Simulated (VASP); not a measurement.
Computed with TPSS meta-GGA, VASP's PBE PAW potentials (set 64) (plane waves; VASP).

VASP input:

### POSCAR
```
MgSe
1
    0.0000000000     2.7300000000     2.7300000000
    2.7300000000     0.0000000000     2.7300000000
    2.7300000000     2.7300000000     0.0000000000
Mg Se
1 1
Direct
  0.0000000000   0.0000000000   0.0000000000
  0.5000000000   0.5000000000   0.5000000000
```

**INCAR**
```
LREAL = .FALSE.
LCHARG = .FALSE.
ENCUT = 520   # plane-wave cut-off (eV)
NSW = 60   # most ionic steps
ISIF = 3   # ions, shape and volume
EDIFFG = -0.01   # ionic stop
LASPH = .TRUE.
LMIXTAU = .TRUE.
METAGGA = TPSS
SIGMA = 0.05   # width (eV)
NELM = 100
ALGO = Normal   # blocked Davidson
PREC = Accurate
SYSTEM = MgSe
IBRION = 2   # conjugate gradients
LWAVE = .FALSE.
ISMEAR = 0   # Gaussian
LMAXMIX = 4   # l cut-off of mixed one-centre charges
EDIFF = 1E-6
```

### KPOINTS
```
kpoints
0
G
 8 8 8
0 0 0
```

POTCAR, in this order: Mg Se (PBE.64 set). Program: vasp_std.

Output

File OSZICAR:
```
       N       E                     dE             d eps       ncg     rms          rms(c)
DAV:   1     0.176232024421E+02    0.17623E+02   -0.36094E+03   464   0.849E+02
DAV:   2    -0.177272149572E+02   -0.35350E+02   -0.33815E+02   624   0.153E+02
DAV:   3    -0.192025133278E+02   -0.14753E+01   -0.14325E+01   648   0.374E+01
DAV:   4    -0.192108754422E+02   -0.83621E-02   -0.83621E-02   736   0.288E+00
DAV:   5    -0.192109229314E+02   -0.47489E-04   -0.47489E-04   688   0.128E-01    0.283E+00
DAV:   6    -0.197390635987E+02   -0.52814E+00   -0.33328E+00   480   0.282E+01    0.193E+00
DAV:   7    -0.198740559003E+02   -0.13499E+00   -0.25373E+00   512   0.958E+00    0.141E+00
DAV:   8    -0.196975278259E+02    0.17653E+00   -0.96550E-01   488   0.781E+00    0.798E-01
DAV:   9    -0.196977863830E+02   -0.25856E-03   -0.18359E-02   664   0.125E+00    0.678E-01
DAV:  10    -0.197629857099E+02   -0.65199E-01   -0.22896E-02   472   0.186E+00    0.734E-01
DAV:  11    -0.197667486322E+02   -0.37629E-02   -0.74064E-03   464   0.107E+00    0.977E-01
DAV:  12    -0.197750779667E+02   -0.83293E-02   -0.11838E-02   472   0.113E+00    0.130E+00
DAV:  13    -0.197812165132E+02   -0.61385E-02   -0.34195E-03   464   0.609E-01    0.154E+00
DAV:  14    -0.197758124281E+02    0.54041E-02   -0.18729E-03   496   0.233E-01    0.130E+00
DAV:  15    -0.197679466236E+02    0.78658E-02   -0.92372E-03   512   0.521E-01    0.822E-01
DAV:  16    -0.197631887099E+02    0.47579E-02   -0.15029E-02   488   0.620E-01    0.156E-01
DAV:  17    -0.197633766807E+02   -0.18797E-03   -0.33302E-04   520   0.173E-01    0.947E-02
DAV:  18    -0.197633962773E+02   -0.19597E-04   -0.11965E-05   544   0.395E-02    0.113E-01
DAV:  19    -0.197633202052E+02    0.76072E-04   -0.89370E-05   520   0.525E-02    0.660E-02
DAV:  20    -0.197632777065E+02    0.42499E-04   -0.11002E-04   504   0.542E-02    0.234E-02
DAV:  21    -0.197632725235E+02    0.51830E-05   -0.12255E-05   576   0.239E-02    0.591E-03
DAV:  22    -0.197632721711E+02    0.35234E-06   -0.91510E-07   272   0.755E-03
   1 F= -.19763272E+02 E0= -.19763272E+02  d E =-.197633E+02
       N       E                     dE             d eps       ncg     rms          rms(c)
DAV:   1    -0.197759761325E+02   -0.12704E-01   -0.25728E-01   528   0.310E+00    0.583E-01
DAV:   2    -0.197672277115E+02    0.87484E-02   -0.24477E-02   520   0.950E-01    0.209E-01
DAV:   3    -0.197659085011E+02    0.13192E-02   -0.99453E-03   504   0.564E-01    0.119E-01
DAV:   4    -0.197659674260E+02   -0.58925E-04   -0.26336E-04   496   0.167E-01    0.887E-02
DAV:   5    -0.197657253881E+02    0.24204E-03   -0.20322E-04   464   0.163E-01    0.232E-02
DAV:   6    -0.197659600100E+02   -0.23462E-03   -0.17376E-04   464   0.147E-01    0.654E-03
DAV:   7    -0.197659638658E+02   -0.38557E-05   -0.36414E-06   496   0.218E-02    0.490E-03
DAV:   8    -0.197659642932E+02   -0.42748E-06   -0.19951E-07   280   0.570E-03
   2 F= -.19765964E+02 E0= -.19765964E+02  d E =-.269212E-02
       N       E                     dE             d eps       ncg     rms          rms(c)
DAV:   1    -0.197663406664E+02   -0.37680E-03   -0.68749E-03   536   0.511E-01    0.968E-02
DAV:   2    -0.197661010511E+02    0.23962E-03   -0.66213E-04   520   0.155E-01    0.339E-02
DAV:   3    -0.197660678684E+02    0.33183E-04   -0.25683E-04   504   0.905E-02    0.206E-02
DAV:   4    -0.197660699052E+02   -0.20368E-05   -0.66487E-06   504   0.265E-02    0.153E-02
DAV:   5    -0.197660645453E+02    0.53598E-05   -0.57517E-06   472   0.268E-02    0.347E-03
DAV:   6    -0.197660715537E+02   -0.70083E-05   -0.48693E-06   464   0.240E-02    0.109E-03
DAV:   7    -0.197660716111E+02   -0.57425E-07   -0.11672E-07   232   0.392E-03
   3 F= -.19766072E+02 E0= -.19766072E+02  d E =-.279944E-02
```

OUTCAR:
```
------------------------ aborting loop because EDIFF is reached ----------------------------------------
  FORCE on cell =-STRESS in cart. coord.  units (eV):
  Direction    XX          YY          ZZ          XY          YZ          ZX
  --------------------------------------------------------------------------------------
  Total        0.0004133      0.0004133      0.0004133      0.0000000      0.0000000      0.0000000
  in kB        0.0159758      0.0159758      0.0159758      0.0000000      0.0000000      0.0000000
  external PRESSURE =       0.0159758 kB  Pullay stress =       0.0000000 kB
  volume of cell :       41.45
      direct lattice vectors                 reciprocal lattice vectors
     0.000000000  2.746741902  2.746741902    -0.182033849  0.182033849  0.182033849
     2.746741902  0.000000000  2.746741902     0.182033849 -0.182033849  0.182033849
     2.746741902  2.746741902 -0.000000000     0.182033849  0.182033849 -0.182033849
 POSITION                                       TOTAL-FORCE (eV/Angst)
 -----------------------------------------------------------------------------------
      0.00000      0.00000      0.00000         0.000000     -0.000000     -0.000000
      2.74674      2.74674      2.74674        -0.000000      0.000000      0.000000
 -----------------------------------------------------------------------------------
    total drift:                               -0.000000      0.000000      0.000000
  FREE ENERGIE OF THE ION-ELECTRON SYSTEM (eV)
  ---------------------------------------------------
  free  energy   TOTEN  =       -19.7660716111 eV

  energy  without entropy=      -19.7660716111  energy(sigma->0) =      -19.76607161

 reached required accuracy - stopping structural energy minimisation
```
(Selected blocks of OUTCAR.)

### CONTCAR
```
MgSe
   1.00000000000000
     0.0000000000000000    2.7467419023011908    2.7467419023011908
     2.7467419023011908    0.0000000000000000    2.7467419023011908
     2.7467419023011908    2.7467419023011908   -0.0000000000000000
  Mg              Se
     1     1
Direct
     0.0000000000000000    0.0000000000000000    0.0000000000000000
     0.5000000000000000    0.5000000000000000    0.5000000000000000
```

**OUTCAR**
```
 val. band max:        2.9421181470   @ k =   0.0000   0.0000   0.0000

 cond. band min:       4.9958443120   @ k =   0.5000   0.5000   0.0000


 Fermi energy:         3.1773343848

 k-point     1 :       0.0000    0.0000    0.0000
  band No.  band energies     occupation
      1     -10.0647      2.00000
      2       2.9421      2.00000
      3       2.9421      2.00000
      4       2.9421      2.00000
      5       5.7061      0.00000
      6      10.5913      0.00000
      7      10.5913      0.00000
      8      10.5913      0.00000

 k-point     2 :       0.1250    0.0000    0.0000
  band No.  band energies     occupation
      1      -9.9349      2.00000
      2       1.7641      2.00000
      3       2.8447      2.00000
      4       2.8447      2.00000
      5       6.6483      0.00000
      6      10.1940      0.00000
      7      10.8121      0.00000
      8      10.8121      0.00000

 k-point     3 :       0.2500    0.0000    0.0000
  band No.  band energies     occupation
      1      -9.5880      2.00000
      2      -0.0052      2.00000
      3       2.6328      2.00000
      4       2.6328      2.00000
      5       7.2113      0.00000
      6      10.2465      0.00000
      7      10.2465      0.00000
      8      10.8083      0.00000

 k-point     4 :       0.3750    0.0000    0.0000
  band No.  band energies     occupation
      1      -9.1761      2.00000
      2      -1.3787      2.00000
      3       2.4467      2.00000
      4       2.4467      2.00000
      5       7.0120      0.00000
      6       9.5268      0.00000
      7       9.5268      0.00000
      8      11.8222      0.00000

 k-point     5 :       0.5000    0.0000    0.0000
  band No.  band energies     occupation
      1      -8.9779      2.00000
      2      -1.9105      2.00000
      3       2.3757      2.00000
      4       2.3757      2.00000
      5       6.8932      0.00000
      6       9.2706      0.00000
      7       9.2706      0.00000
...
```

The compound is MgSe in the rock salt structure. This run relaxes it. Symmetry was kept, so distortions that lower it aren't found.
